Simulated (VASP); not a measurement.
Output of a VASP run:

File OSZICAR:
```
       N       E                     dE             d eps       ncg     rms          rms(c)
DAV:   1     0.713733839435E+02    0.71373E+02   -0.69942E+03   384   0.115E+03
DAV:   2    -0.305385608432E+01   -0.74427E+02   -0.70674E+02   480   0.202E+02
DAV:   3    -0.764267603765E+01   -0.45888E+01   -0.45611E+01   536   0.449E+01
DAV:   4    -0.786266938516E+01   -0.21999E+00   -0.21988E+00   604   0.900E+00
DAV:   5    -0.786488378356E+01   -0.22144E-02   -0.22142E-02   532   0.965E-01    0.131E+01
DAV:   6    -0.777147679334E+01    0.93407E-01   -0.22125E-01   480   0.284E+00    0.792E+00
DAV:   7    -0.779186960339E+01   -0.20393E-01   -0.26194E-01   540   0.356E+00    0.106E+00
DAV:   8    -0.779413794111E+01   -0.22683E-02   -0.26618E-02   476   0.879E-01    0.278E-01
DAV:   9    -0.779464035775E+01   -0.50242E-03   -0.10266E-03   520   0.249E-01    0.990E-02
DAV:  10    -0.779513146039E+01   -0.49110E-03   -0.48815E-04   460   0.152E-01    0.197E-02
DAV:  11    -0.779518398785E+01   -0.52527E-04   -0.60189E-05   504   0.512E-02    0.202E-02
DAV:  12    -0.779519054994E+01   -0.65621E-05   -0.13398E-05   460   0.234E-02    0.135E-03
DAV:  13    -0.779519066461E+01   -0.11467E-06   -0.46122E-07   372   0.432E-03
   1 F= -.77951907E+01 E0= -.77951907E+01  d E =-.779519E+01
```

### OUTCAR
```
------------------------ aborting loop because EDIFF is reached ----------------------------------------
  FORCE on cell =-STRESS in cart. coord.  units (eV):
  Direction    XX          YY          ZZ          XY          YZ          ZX
  --------------------------------------------------------------------------------------
  Total        0.0034148      0.0034148      0.0034148     -0.0000000     -0.0000000      0.0000000
  in kB        0.0696976      0.0696976      0.0696976     -0.0000000     -0.0000000      0.0000000
  external PRESSURE =       0.0696976 kB  Pullay stress =       0.0000000 kB
  volume of cell :       78.50
      direct lattice vectors                 reciprocal lattice vectors
     0.000000000  3.398414002  3.398414002    -0.147127454  0.147127454  0.147127454
     3.398414002  0.000000000  3.398414002     0.147127454 -0.147127454  0.147127454
     3.398414002  3.398414002  0.000000000     0.147127454  0.147127454 -0.147127454
 POSITION                                       TOTAL-FORCE (eV/Angst)
 -----------------------------------------------------------------------------------
      0.00000      0.00000      0.00000         0.000000      0.000000      0.000000
      3.39841      3.39841      3.39841        -0.000000     -0.000000     -0.000000
 -----------------------------------------------------------------------------------
    total drift:                                0.000000      0.000000      0.000000
  FREE ENERGIE OF THE ION-ELECTRON SYSTEM (eV)
  ---------------------------------------------------
  free  energy   TOTEN  =        -7.7951906646 eV

  energy  without entropy=       -7.7951906646  energy(sigma->0) =       -7.79519066

 reached required accuracy - stopping structural energy minimisation
```
(Selected blocks of OUTCAR.)

### POSCAR
```
SrTe
1
    0.0000000000     3.3984140017     3.3984140017
    3.3984140017    -0.0000000000     3.3984140017
    3.3984140017     3.3984140017     0.0000000000
Sr Te
1 1
Direct
  0.0000000000   0.0000000000   0.0000000000
  0.5000000000   0.5000000000   0.5000000000
```

Reconstruct the remaining input files.

Several could match; the one computed here: the input of the run itself, revPBE GGA, plane waves, VASP's PBE PAW potentials (set 64).

### INCAR
```
# general
SYSTEM =SrTe
PREC   =Accurate
ENCUT  =520   # plane-wave cut-off (eV)
LREAL  =.FALSE.   # projection in real space or not
LASPH  =.TRUE.   # aspherical one-centre terms

# electronic loop
EDIFF  =1E-6   # SCF stop (eV)
NELM   =100   # most electronic steps
ALGO   =Normal   # blocked Davidson
LMAXMIX=4   # l cut-off of mixed one-centre charges

# smearing
ISMEAR =0
SIGMA  =0.05   # width (eV)

# functional
GGA    =RE   # revPBE

# ions
IBRION =2   # conjugate gradients
NSW    =60
ISIF   =3   # ions, shape and volume
EDIFFG =-0.01

# output
LWAVE  =.FALSE.
LCHARG =.FALSE.
```

**KPOINTS**
```
Automatic mesh
0
Gamma
6 6 6
0 0 0
```

POTCAR, in this order: Sr_sv Te (PBE.64 set). Program: vasp_std.

The compound is SrTe in the rock salt structure. It was relaxed first, which changed the volume by +6 %. The start is the result of an earlier pass.
